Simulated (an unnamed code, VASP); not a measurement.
# Cross-check of InCu2BS4 between VASP and the unnamed code

One calculation is typed for both programs; each brings its own data sets. How far apart do they land? The cell is invented: As first built, before any earlier steps moved the atoms or strained the cell (in the runner's words): In for Al, B for Ga in the AlGaCu2S4 structure of space group I-4. It may not be a known or stable phase. The cell is taken from a series of runs on this material, whose earlier steps may have relaxed, scaled, displaced or heated it; both programs get it as it stands.

Method: plane waves, with VASP 6.6.1 beside it; PBEsol and PBE, in the unnamed code.

## 1. The structure

The structure is tetragonal, space group I-4 (No. 82). Conventional cell: a = 5.163 Å, b = 5.163 Å, c = 10.238 Å, α = 90.00°, β = 90.00°, γ = 90.00°. Nearest to In lie 4 S at 2.46 Å. B has 4 S at 1.94 Å nearest. Nearest to Cu lie 4 S at 2.32 Å. Cu has 4 S at 2.26 Å nearest. Nearest to S lie 1 B at 1.94 Å and 2 Cu at 2.26 to 2.32 Å and 1 In at 2.46 Å. It derives from AlGaCu2S4. As first built, before any earlier steps moved the atoms or strained the cell (in the runner's words): In for Al, B for Ga in the AlGaCu2S4 structure of space group I-4. Farther neighbours and most contacts between anions are not listed.

## 2. The unnamed code: single point, PBEsol, pair 1

The unnamed code runs on its default PAW (the set named soft_2) files.

A single point takes one fixed geometry, so differences don't come from the geometry; what else differs is listed under the comparison.

input.yaml

```yaml
crystal:
  lattice:
    - [6.287234866, 0.0, 0.0]
    - [2.047812557, 5.944391138, 0.0]
    - [2.119711155, -2.972195569, 3.650633079]
  atoms:
    - { symbol: In, position: [0.5, 0.5, 0.0] }
    - { symbol: B, position: [0.25, 0.25, 0.5] }
    - { symbol: Cu, position: [0.75, 0.75, 0.5] }
    - { symbol: Cu, position: [0.0, 0.0, 0.0] }
    - { symbol: S, position: [0.1179671328, 0.5937443253, 0.5354371101] }
    - { symbol: S, position: [0.5937443253, 0.1179671328, 0.4645628899] }
    - { symbol: S, position: [0.9416927848, 0.3465957571, 0.9403400824] }
    - { symbol: S, position: [0.3465957571, 0.9416927848, 0.0596599175] }
kpoints:
  mp_grid: { grid: [6, 6, 6] }
scf:
  occupations: { method: fixed }
hamiltonian:
  xc: pbesol
output:
  eigenvalues: true
  transmission:
    leads: [[0, 0]]
    kpoints: [[0.0, 0.0], [0.5, 0.0]]
    e_range: [-1.0, 2.2]
    de: 0.05
```

The run is started by

```sh
$ dft run input.yaml --threads 2 --pin off --max-ram 4096MiB --backend cpu --events-out ev --progress --plain --runs-dir out
```

Numbers of over 12 decimals in the logs are rounded to 6 here.

What it wrote:

```text
Engine: dft, x86_64-unknown-linux-gnu
Pseudopotentials: kind: paw
Pseudopotential: In, paw, valence charge 13, recommended cutoff 420 eV (normal), In.paw
Pseudopotential: B, paw, valence charge 3, recommended cutoff 420 eV (normal), B.paw
Pseudopotential: Cu, paw, valence charge 19, recommended cutoff 420 eV (normal), Cu.paw
Pseudopotential: S, paw, valence charge 6, recommended cutoff 420 eV (normal), S.paw
Functional definition: PBEsol
  exchange = pbesol_x
  correlation = pbesol_c
Crystal: 8 atoms, lattice volume = 136.438 Å³
Basis set: ecut = 420 eV, 2681 PW (Γ)
Bands: 47, of which v1, the nominal top of the filled ones, is band 39 counted from 1 (38 counted from 0)
Symmetry: 4 space group operations
Space group: I-4 (ITA 82), of the structure as read, at distance tolerance 5.1e-5 Å
k-points: 36 of 216 (time reversal used)
Non-local potential: In, projectors of the file, l = 0: 2, l = 1: 2, l = 2: 2, l = 3: 2
Non-local potential: B, projectors of the file, l = 0: 2, l = 1: 2, l = 2: 1
Non-local potential: Cu, projectors of the file, l = 0: 3, l = 1: 2, l = 2: 3, l = 3: 1
Non-local potential: S, projectors of the file, l = 0: 2, l = 1: 2, l = 2: 2
PAW form: soft (Blöchl's): semilocal exchange-correlation on the pseudo side does not see the compensation charge
PAW frozen core: In, regenerated for the run's functional, and the local potential with it (the file was generated under x = pbe(κ = 0.804, μ = 0.219515), c = pbe(β = 0.066725))
PAW frozen core: B, regenerated for the run's functional, and the local potential with it (the file was generated under x = pbe(κ = 0.804, μ = 0.219515), c = pbe(β = 0.066725))
PAW frozen core: Cu, regenerated for the run's functional, and the local potential with it (the file was generated under x = pbe(κ = 0.804, μ = 0.219515), c = pbe(β = 0.066725))
PAW frozen core: S, regenerated for the run's functional, and the local potential with it (the file was generated under x = pbe(κ = 0.804, μ = 0.219515), c = pbe(β = 0.066725))
PAW one-centre angular grid: In, 590 points (default); XC on 64 Gauss nodes
PAW one-centre angular grid: B, 110 points (default); XC on 64 Gauss nodes
PAW one-centre angular grid: Cu, 590 points (default); XC on 64 Gauss nodes
PAW one-centre angular grid: S, 110 points (default); XC on 64 Gauss nodes
Initial density: superposition of atomic densities (neutral atoms: chi_scale 0, normalization atom), corrected by the library's trained network
Initial wavefunctions: pseudopotential atomic-orbital guess
Functional: x = pbesol(κ = 0.804, μ = 0.123457), c = pbesol(β = 0.046)
SCF iter   1: F=—  HF=-22398.691963 eV  |F-HF|=—  |Δ(HF+E_count)|=         —  Δρ=9.20e-3  dr2=8.34e-2  ethr=1.77e-3  ⟨swp⟩=5.0  Hψ=5753  notcnv=0  defer=208
preconditioner: auto → Resta (q_TF=auto, 2.486 Å⁻¹)  ε∞=6.8  [insulator: Δε(μ)=1.123 eV  Ē_g=10.367 eV  n_scr=36 (ndim 8)  ℏωp=25.0 eV  f_vac=0.006  ε∞_Penn≈6.8]
SCF iter   2: F=—  HF=-22398.686581 eV  |F-HF|=—  |Δ(HF+E_count)|=   5.38e-3  Δρ=7.77e-3  dr2=5.97e-2  ethr=1.07e-4  ⟨swp⟩=2.0  Hψ=3387  notcnv=0  defer=213
SCF iter   3: F=—  HF=-22398.673753 eV  |F-HF|=—  |Δ(HF+E_count)|=   1.28e-2  Δρ=2.71e-3  dr2=9.27e-3  ethr=7.65e-5  ⟨swp⟩=2.0  Hψ=2238  notcnv=0  defer=215
SCF iter   4: F=—  HF=-22398.671671 eV  |F-HF|=—  |Δ(HF+E_count)|=   2.08e-3  Δρ=4.87e-4  dr2=4.45e-4  ethr=1.19e-5  ⟨swp⟩=2.0  Hψ=2407  notcnv=0  defer=215
SCF iter   5: F=—  HF=-22398.671669 eV  |F-HF|=—  |Δ(HF+E_count)|=   1.44e-6  Δρ=3.78e-4  dr2=1.48e-4  ethr=5.71e-7  ⟨swp⟩=2.0  Hψ=2516  notcnv=0  defer=215
SCF iter   6: F=—  HF=-22398.671668 eV  |F-HF|=—  |Δ(HF+E_count)|=   5.98e-7  Δρ=3.52e-4  dr2=1.14e-4  ethr=1.90e-7  ⟨swp⟩=2.0  Hψ=3051  notcnv=0  defer=161
SCF iter   7: F=—  HF=-22398.671652 eV  |F-HF|=—  |Δ(HF+E_count)|=   1.64e-5  Δρ=1.09e-4  dr2=1.21e-5  ethr=1.46e-7  ⟨swp⟩=2.0  Hψ=1961  notcnv=0  defer=91
SCF iter   8: F=—  HF=-22398.671754 eV  |F-HF|=—  |Δ(HF+E_count)|=   1.02e-4  Δρ=3.49e-5  dr2=1.30e-6  ethr=1.55e-8  ⟨swp⟩=2.0  Hψ=2025  notcnv=0  defer=91
SCF iter   9: F=—  HF=-22398.671754 eV  |F-HF|=—  |Δ(HF+E_count)|=   2.07e-7  Δρ=1.54e-5  dr2=2.17e-7  ethr=1.67e-9  ⟨swp⟩=2.0  Hψ=2271  notcnv=0  defer=91
SCF iter  10: F=-22398.671754 eV  HF=-22398.671754 eV  |F-HF|=5.82e-11  |Δ(HF+E_count)|=   2.01e-8  Δρ=1.54e-6  dr2=3.05e-9  ethr=1.28e-10  ⟨swp⟩=9.8  Hψ=5711  notcnv=0
SCF 1 converged in 10 iterations: F = -22398.671754 eV  dr2 = 3.05e-9
  greatest PAW one-centre occupation: 1.000 electrons in one spin orbital (limit 2), on the Cu atom at site 2 (counted from 0), in its partial waves of l = 0
transmission: 5 of 10 steps passed
transmission: 10 of 10 steps passed
SCF converged after 10 iterations
Free energy (F): -22398.671754 eV
Harris-Foulkes:  -22398.671754 eV  (|F-HF|=5.82e-11)
Internal energy: -22398.671754 eV  (E = F + TS)
E sigma→0 (E₀):  -22398.671754 eV
Fermi energy:    8.942984 eV
--- Per-component energies (eV) ---
  E_band       = -979.379938
  E_kinetic    = 1322.918482
  E_local      = -13208.776683  (includes V_loc(G=0)·N_el)
  E_nonlocal   = 1292.084414
  E_hartree    = 5789.858300
  E_xc         = -807.024435
  E_vxc        = -717.276603  (∫ρ·V_xc dr)
  E_paw        = -9762.215029  (= ΣΔE_a)
  E_vpaw       = -1248.040428  (= ΣTr[D̂ρ^β])
  E_aug_tail   = 0.000543  (compensation charges beyond the density's cutoff)
  E_ewald      = -7026.428161
  E_core_change = 0.910815  (= ΣΔE_core)
  E_smearing   = -0.000000  (= −TS)
  E_closure    = -0.000000  (closes the sum)
  Σ components = -22398.671754   (vs F -22398.671754, Δ=0.00e0)
--- Band table (eV; the first three rows and the last of 36) ---
  k-point 0: bands = [... 35 lower, 7.3629, 8.8702, 8.9430, 8.9430, 10.1430, 11.0538, 11.8250, 12.8556, ... 4 higher]
  k-point 1: bands = [... 35 lower, 7.5836, 8.1555, 8.6805, 8.8342, 10.9505, 11.1862, 12.4418, 12.8907, ... 4 higher]
  k-point 2: bands = [... 35 lower, 7.7729, 8.0527, 8.3536, 8.6402, 11.1144, 11.4283, 12.4828, 12.8550, ... 4 higher]
  k-point 35: bands = [... 35 lower, 7.6810, 8.0187, 8.0187, 8.0636, 10.8201, 11.4127, 11.4127, 11.8273, ... 4 higher]
--- Transmission ---
  basis      : 333 plane waves across, 5 finite elements along
  points     : 2, as listed
  energies   : 65 from -1.000000 to 2.200000 eV about the Fermi level, 0.050000 eV apart; the leads are filled to 0.600016 eV, and channels, transmission and decay are at 0.600000 eV
  crystal 0  : S4In1Cu2B1, at the sites [0, 0], period 3.6506 Å: whole cells are its period
    offset         : up to 0.0000 Å between an atom of the period and one for which it stands
    channels       : 0.000000e0 a spin
    conductance    : none, the energies end too early or step too widely for 300 K: set another output.transmission.e_range or a lower de, or, where they end at an eighth of basis.ecutwfc, a higher one
    slowest decay  : 0.1164 /Å at (0.0000, 0.0000)
```

Elapsed: 72 s, on 2 threads of Intel Xeon Platinum 8488C (Sapphire Rapids), shared host; peak memory 1.4 GiB.

Reading the cycles: dr2 is the Hartree energy of the density residual (eV), the measure of convergence; HF is the Harris–Foulkes estimate of the energy, which meets the free energy F at convergence.

## 3. VASP: single point, PBEsol, pair 1

The same cell, functional and mesh now go to VASP, with its own data sets.

Lines of VASP's logs that name or quote its potential files are left out.

INCAR

```
SYSTEM = InCu2BS4
PREC = Accurate
ENCUT = 520
EDIFF = 1E-06
NELM = 120
ISMEAR = 0
SIGMA = 0.01
LREAL = .FALSE.
ALGO = Normal
GGA = PS
NBANDS = 39
LASPH = .TRUE.
LORBIT = 11
LWAVE = .FALSE.
LCHARG = .FALSE.
ISIF = 2
GGA_COMPAT = .FALSE.
EFERMI = MIDGAP
KPAR = 2
```

POSCAR

```
InCu2BS4
1.0
    6.2872348660      0.0000000000      0.0000000000
    2.0478125570      5.9443911380      0.0000000000
    2.1197111550     -2.9721955690      3.6506330790
In B Cu S
1 1 2 4
Direct
    0.5000000000      0.5000000000      0.0000000000
    0.2500000000      0.2500000000      0.5000000000
    0.7500000000      0.7500000000      0.5000000000
    0.0000000000      0.0000000000      0.0000000000
    0.1179671328      0.5937443253      0.5354371101
    0.5937443253      0.1179671328      0.4645628899
    0.9416927848      0.3465957571      0.9403400824
    0.3465957571      0.9416927848      0.0596599176
```

KPOINTS

```
Automatic mesh
0
Gamma
6 6 6
0 0 0
```

Potentials, in the order of the species: In_d, B, Cu and S (PBE family, release 64).

The run is started by

```sh
$ mpirun -np 2 vasp_std
```

What it wrote:

```text
[banner, memory and clock lines left out]
running    2 mpi-ranks, on    1 nodes
 distrk:  each k-point on    1 cores,    2 groups
 distr:  one band on    1 cores,    1 groups

 POSCAR found type information on POSCAR InB CuS
 POSCAR found :  4 types and       8 ions
|                                                                             |
|               ----> ADVICE to this user running VASP <----                  |
|                                                                             |
|     You enforced a specific xc type in the INCAR file but a different       |
|     [... a line on the potential file left out ...]
|     I HOPE YOU KNOW WHAT YOU ARE DOING!                                     |
|                                                                             |

 LDA part: xc-table for (Slater+PW92), standard interpolation
 POSCAR, INCAR and KPOINTS ok, starting setup
 FFT: planning ... GRIDC
 FFT: planning ... GRID_SOFT
 FFT: planning ... GRID
 WAVECAR not read
 entering main loop
       N       E                     dE             d eps       ncg     rms          rms(c)
DAV:   1     0.614827396952E+03    0.61483E+03   -0.27253E+04  2816   0.191E+03
DAV:   2     0.570848344572E+02   -0.55774E+03   -0.53481E+03  2829   0.459E+02
DAV:   3    -0.356083442514E+02   -0.92693E+02   -0.89522E+02  3754   0.198E+02
DAV:   4    -0.422377778838E+02   -0.66294E+01   -0.65615E+01  4289   0.527E+01
DAV:   5    -0.424449232149E+02   -0.20715E+00   -0.20675E+00  4490   0.974E+00    0.207E+01
DAV:   6    -0.427981296229E+02   -0.35321E+00   -0.49615E+01  3975   0.131E+02    0.145E+01
DAV:   7    -0.394848567089E+02    0.33133E+01   -0.14733E+01  3874   0.108E+02    0.792E+00
DAV:   8    -0.398583303146E+02   -0.37347E+00   -0.60552E+00  4584   0.351E+01    0.449E+00
DAV:   9    -0.396371156804E+02    0.22121E+00   -0.16471E+00  4040   0.257E+01    0.134E+00
DAV:  10    -0.396472033186E+02   -0.10088E-01   -0.14761E-01  4160   0.834E+00    0.933E-01
DAV:  11    -0.396427224505E+02    0.44809E-02   -0.62496E-02  4296   0.514E+00    0.270E-01
DAV:  12    -0.396430009768E+02   -0.27853E-03   -0.86855E-03  4464   0.170E+00    0.137E-01
DAV:  13    -0.396428142828E+02    0.18669E-03   -0.12340E-03  4384   0.835E-01    0.621E-02
DAV:  14    -0.396428404431E+02   -0.26160E-04   -0.34098E-04  4184   0.123E-01    0.183E-02
DAV:  15    -0.396428402925E+02    0.15063E-06   -0.20811E-05  4200   0.926E-02    0.142E-02
DAV:  16    -0.396428399462E+02    0.34624E-06   -0.67327E-06  3336   0.434E-02
   1 F= -.39642840E+02 E0= -.39642840E+02  d E =0.000000E+00
```

Hardware: 2 MPI ranks of Intel Xeon 6975P-C (Granite Rapids), shared host.

OUTCAR, selected parts (step 3):

```text
ion  position               nearest neighbor table
   1  0.500  0.500  0.000-   7 2.46   5 2.46   6 2.46   8 2.46
   2  0.250  0.250  0.500-   7 1.94   6 1.94   8 1.94   5 1.94
   3  0.750  0.750  0.500-   8 2.32   5 2.32   7 2.32   6 2.32
   4  0.000  0.000  0.000-   6 2.26   8 2.26   5 2.26   7 2.26
   5  0.118  0.594  0.535-   2 1.94   4 2.26   3 2.32   1 2.46
   6  0.594  0.118  0.465-   2 1.94   4 2.26   3 2.32   1 2.46
   7  0.942  0.347  0.940-   2 1.94   4 2.26   3 2.32   1 2.46
   8  0.347  0.942  0.060-   2 1.94   4 2.26   3 2.32   1 2.46

  LATTYP: Found a body centered tetragonal cell.
 ALAT       =     5.1627748119
 C/A-ratio  =     1.9829679501

 Subroutine GETGRP returns: Found  4 space group operations
 (whereof  4 operations were pure point group operations)

The static configuration has the point symmetry S_4 .

 Found     36 irreducible k-points:

   k-points           NKPTS =     36   k-points in BZ     NKDIM =     36   number of bands    NBANDS=     39

   dimension x,y,z NGX =    48 NGY =   48 NGZ =   40
   dimension x,y,z NGXF=    96 NGYF=   96 NGZF=   80

   ENCUT  =  520.0 eV  38.22 Ry    6.18 a.u.  11.69 11.69  9.60*2*pi/ulx,y,z

   NELECT =      62.0000    total number of electrons

 k-points in reciprocal lattice and weights: Automatic mesh
   0.00000000  0.00000000  0.00000000       0.005
   0.16666667  0.00000000  0.00000000       0.037
   0.33333333  0.00000000  0.00000000       0.037
   0.50000000  0.00000000  0.00000000       0.019
   0.16666667  0.16666667 -0.00000000       0.009
   0.33333333  0.16666667  0.00000000       0.037
   0.50000000  0.16666667  0.00000000       0.037
  -0.33333333  0.16666667  0.00000000       0.037
  -0.16666667  0.16666667  0.00000000       0.019
[...]
0.00000000  0.00000000  0.50000000       0.009
   0.16666667  0.16666667  0.50000000       0.019

 average (electrostatic) potential at core
       1 -95.2938       2 -27.9989       3 -64.2658       4 -64.3492       5 -86.0785
       6 -86.0785       7 -86.0785       8 -86.0785

 E-fermi :   6.5509

 k-point     1 :       0.0000    0.0000    0.0000
  band No.  band energies     occupation
    ...
     27       4.2490      2.00000
     28       4.3591      2.00000
     29       5.8665      2.00000
     30       5.9404      2.00000
     31       5.9404      2.00000
     32       7.1615      0.00000
     33       8.0726      0.00000
     34       8.8539      0.00000
     35       9.8925      0.00000
     36       9.8925      0.00000
    ...

 k-point     2 :       0.1667    0.0000    0.0000
  band No.  band energies     occupation
    ...
     27       4.3658      2.00000
     28       4.4608      2.00000
     29       5.3744      2.00000
     30       5.6954      2.00000
     31       5.9117      2.00000
     32       7.7524      0.00000
     33       8.2953      0.00000
     34       9.2313      0.00000
     35       9.5615      0.00000
     36      10.0342      0.00000
    ...

 k-point     3 :       0.3333    0.0000    0.0000
  band No.  band energies     occupation
    ...
     27       4.4402      2.00000
     28       4.5818      2.00000
     29       4.9405      2.00000
     30       5.2804      2.00000
     31       5.8380      2.00000
     32       8.0924      0.00000
     33       8.9986      0.00000
     34       9.3360      0.00000
     35       9.6843      0.00000
     36      10.1686      0.00000
    ...

  Total        0.1214957      0.1344252      0.1478086     -0.0187659     -0.0000003     -0.0000002
  in kB        1.4267113      1.5785412      1.7357019     -0.2203660     -0.0000031     -0.0000022
  external PRESSURE =       1.5803182 kB  Pullay stress =       0.0000000 kB

  energy-cutoff  :      520.00
  volume of cell :      136.44
      direct lattice vectors                 reciprocal lattice vectors
     6.287234866  0.000000000  0.000000000     0.159052433 -0.054792755 -0.136962546
     2.047812557  5.944391138  0.000000000     0.000000000  0.168225808  0.136962546
     2.119711155 -2.972195569  3.650633079     0.000000000  0.000000000  0.273925091

 POSITION                                       TOTAL-FORCE (eV/Angst)
 -----------------------------------------------------------------------------------
      4.16752      2.97220      0.00000         0.000000      0.000000      0.000000
      3.14362      0.00000      1.82532         0.000000      0.000000      0.000000
      7.31114      2.97220      1.82532         0.000000      0.000000     -0.000000
      0.00000      0.00000      0.00000         0.000000      0.000000      0.000000
      3.09254      1.93802      1.95468         0.009366     -0.031825     -0.020758
      4.95932     -0.67953      1.69595        -0.027039      0.019221      0.020758
      8.62366     -0.73457      3.43284        -0.003216      0.023202     -0.031349
      4.23400      5.42047      0.21780         0.020890     -0.010598      0.031349
 -----------------------------------------------------------------------------------
    total drift:                               -0.000011     -0.000007      0.000001

  FREE ENERGIE OF THE ION-ELECTRON SYSTEM (eV)
  ---------------------------------------------------
  free  energy   TOTEN  =       -39.6428399462 eV

  energy  without entropy=      -39.6428399462  energy(sigma->0) =      -39.64283995

 total charge
# of ion       s       p       d       tot
------------------------------------------
    1        0.808   0.731   9.944  11.483
    2        0.641   1.100   0.000   1.742
    3        0.371   0.367   9.263  10.001
    4        0.397   0.429   9.261  10.086
    5        1.313   2.400   0.000   3.713
    6        1.313   2.400   0.000   3.713
    7        1.313   2.400   0.000   3.713
    8        1.313   2.400   0.000   3.713
--------------------------------------------------
tot          7.469  12.228  28.468  48.165

[... 3 further parts left out ...]
```

This run has no spin polarisation, so a moment on Cu, if there is one, isn't seen.

## 4. Comparison

Known differences besides the potentials themselves: fixed occupations in the unnamed code, narrow Gaussian smearing in VASP; the data sets hold 78 valence electrons in the unnamed code (on its default PAW (the set named soft_2) files) and 62 in VASP; the cutoff is 420 eV in the unnamed code and 520 eV in VASP; the unnamed code makes its cores anew for this functional, VASP keeps those of its PBE data sets. Total energies have different zeros and are not compared.

Both answers:

| quantity | unnamed code | VASP | difference |
| --- | --- | --- | --- |
| gap on the k mesh (eV) | 1.200 | 1.221 | -0.021 |

A gap on the mesh is an upper bound, since the band edges may lie between its points.

(Part 1 of 2 ends here.)

[Lines on the potential files, build, host, timing and source positions are cut from VASP's logs without a mark.]

[Logs are printed without paths, hosts, clocks, repeated set-up lines and the standing remarks that a program may print on its own settings, such as how far it seeks lower states.]

[Hosts, paths, dates, database ids (printed as entryN), source tags and the programs' standing remarks are cut or masked in the printed files.]

[VASP runs that did not converge can be left out without a line of their own.]
